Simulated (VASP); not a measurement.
These are PBE GGA, VASP's PBE PAW potentials (set 64) (plane waves; VASP) values and carry that method's errors.

A VASP calculation is set up with these files.

INCAR:
```
! general
SYSTEM  = ZnCu
PREC    = Accurate
ENCUT   = 300   ! plane-wave cut-off (eV)
LREAL   = .FALSE.
LASPH   = .TRUE.   ! aspherical one-centre terms

! electronic loop
EDIFF   = 1E-6   ! SCF stop (eV)
NELM    = 100   ! most electronic steps
ALGO    = Normal
LMAXMIX = 4   ! l cut-off of mixed one-centre charges

! smearing
ISMEAR  = 0   ! Gaussian
SIGMA   = 0.03   ! width (eV)

! functional
GGA     = PE   ! PBE

! ions
ISIF    = 2   ! forces and stress, cell fixed

! output
LWAVE   = .FALSE.
LCHARG  = .FALSE.
```

POSCAR:
```
ZnCu
1
    2.8913440000     0.0000000000     0.0000000000
    0.0000000000     2.8913440000     0.0000000000
    0.0000000000     0.0000000000     2.8913440000
Zn Cu
1 1
Direct
  0.5000000000   0.5000000000   0.5000000000
  0.0000000000   0.0000000000   0.0000000000
```

File KPOINTS:
```
Automatic mesh
0
Gamma
5 5 5
0 0 0
```

POTCAR, in this order: Zn Cu (PBE.64 set). Program: vasp_std.

The resulting files:

**OUTCAR**
```
 ion  position               nearest neighbor table
   1  0.500  0.500  0.500-   2 2.50   2 2.50   2 2.50   2 2.50   2 2.50   2 2.50   2 2.50   2 2.50
  LATTYP: Found a simple cubic cell.
 ALAT       =     2.8913440000
 Subroutine PRICEL returns:
 Original cell was already a primitive cell.
 Subroutine GETGRP returns: Found 48 space group operations
The static configuration has the point symmetry O_h .
The dynamic configuration has the point symmetry O_h .
 Subroutine INISYM returns: Found 48 space group operations
 Subroutine IBZKPT returns following result:
 Found     10 irreducible k-points:

 Following reciprocal coordinates:
            Coordinates               Weight
  0.000000  0.000000  0.000000      1.000000
  0.200000  0.000000  0.000000      6.000000
  0.400000  0.000000  0.000000      6.000000
  0.200000  0.200000  0.000000     12.000000
  0.400000  0.200000  0.000000     24.000000
  0.400000  0.400000  0.000000     12.000000
  0.200000  0.200000  0.200000      8.000000
  0.400000  0.200000  0.200000     24.000000
  0.400000  0.400000  0.200000     24.000000
  0.400000  0.400000  0.400000      8.000000
   k-points           NKPTS =     10   k-points in BZ     NKDIM =     10   number of bands    NBANDS=     15
   number of dos      NEDOS =    301   number of ions     NIONS =      2
   total plane-waves  NPLWV =   4096
   dimension x,y,z NGX =    16 NGY =   16 NGZ =   16
   dimension x,y,z NGXF=    32 NGYF=   32 NGZF=   32
   ions per type =               1   1
   PREC   = accura    normal or accurate (medium, high low for compatibility)
   ISTART =      0    job   : 0-new  1-cont  2-samecut
   ICHARG =      2    charge: 1-file 2-atom 10-const
   ISPIN  =      1    spin polarized calculation?
   LNONCOLLINEAR =      F non collinear calculations
   LSORBIT =      F    spin-orbit coupling
   INIWAV =      1    electr: 0-lowe 1-rand  2-diag
   ENCUT  =  300.0 eV  22.05 Ry    4.70 a.u.   4.08  4.08  4.08*2*pi/ulx,y,z
   NELM   =    100;   NELMIN=  2; NELMDL= -5     # of ELM steps
...
```

OSZICAR:
```
       N       E                     dE             d eps       ncg     rms          rms(c)
DAV:   1     0.859579676110E+02    0.85958E+02   -0.82657E+03   324   0.168E+03
DAV:   2    -0.389468230262E+01   -0.89853E+02   -0.87236E+02   300   0.275E+02
DAV:   3    -0.604705048357E+01   -0.21524E+01   -0.21489E+01   377   0.556E+01
DAV:   4    -0.605719778264E+01   -0.10147E-01   -0.10146E-01   328   0.353E+00
DAV:   5    -0.605732215097E+01   -0.12437E-03   -0.12437E-03   398   0.415E-01    0.985E+00
DAV:   6    -0.579900077916E+01    0.25832E+00   -0.16388E+01   322   0.103E+02    0.571E+00
DAV:   7    -0.496185005760E+01    0.83715E+00   -0.35852E+00   336   0.979E+01    0.250E+00
DAV:   8    -0.495915697071E+01    0.26931E-02   -0.13690E-01   382   0.485E+00    0.136E+00
DAV:   9    -0.494947383741E+01    0.96831E-02   -0.15178E-02   350   0.310E+00    0.514E-02
DAV:  10    -0.494948986318E+01   -0.16026E-04   -0.54099E-04   455   0.314E-01    0.311E-02
DAV:  11    -0.494948957411E+01    0.28906E-06   -0.18826E-05   372   0.122E-01    0.938E-03
DAV:  12    -0.494948838234E+01    0.11918E-05   -0.73742E-07   213   0.184E-02    0.182E-03
DAV:  13    -0.494948811461E+01    0.26773E-06   -0.36516E-07   178   0.133E-02
   1 F= -.49494881E+01 E0= -.49489532E+01  d E =-.106992E-02
```

**OUTCAR**
```
------------------------ aborting loop because EDIFF is reached ----------------------------------------
  FORCE on cell =-STRESS in cart. coord.  units (eV):
  Direction    XX          YY          ZZ          XY          YZ          ZX
  --------------------------------------------------------------------------------------
  Total        1.5204404      1.5204404      1.5204404      0.0000000      0.0000000      0.0000000
  in kB      100.7814700    100.7814700    100.7814700      0.0000000      0.0000000      0.0000000
  external PRESSURE =     100.7814700 kB  Pullay stress =       0.0000000 kB
  volume of cell :       24.17
      direct lattice vectors                 reciprocal lattice vectors
     2.891344000  0.000000000  0.000000000     0.345859918  0.000000000  0.000000000
     0.000000000  2.891344000  0.000000000     0.000000000  0.345859918  0.000000000
     0.000000000  0.000000000  2.891344000     0.000000000  0.000000000  0.345859918
 POSITION                                       TOTAL-FORCE (eV/Angst)
 -----------------------------------------------------------------------------------
      1.44567      1.44567      1.44567         0.000000      0.000000      0.000000
      0.00000      0.00000      0.00000         0.000000      0.000000      0.000000
 -----------------------------------------------------------------------------------
    total drift:                                0.000000      0.000000      0.000000
  FREE ENERGIE OF THE ION-ELECTRON SYSTEM (eV)
  ---------------------------------------------------
  free  energy   TOTEN  =        -4.9494881146 eV

  energy  without entropy=       -4.9484181913  energy(sigma->0) =       -4.94895315
```
(Selected blocks of OUTCAR.)

At this cut-off the stress carries a Pulay error, which pulls relaxed volumes low.

The structure comes from a computed database's ZnCu entry; how it stands against other phases isn't given here. The cell was scaled from that entry's and not relaxed; it is compressed, hence the large positive pressure. The k-mesh is coarse (spacing up to 0.43 per Å, 2π included), so the numbers may not be converged in it. The run is one of a series of settings (SIGMA = 0.03, KPOINTS 5×5×5 Γ-centred mesh against the base run), some of them coarse on purpose. The electron count is odd and the run is not spin-polarised, which forces a metal.
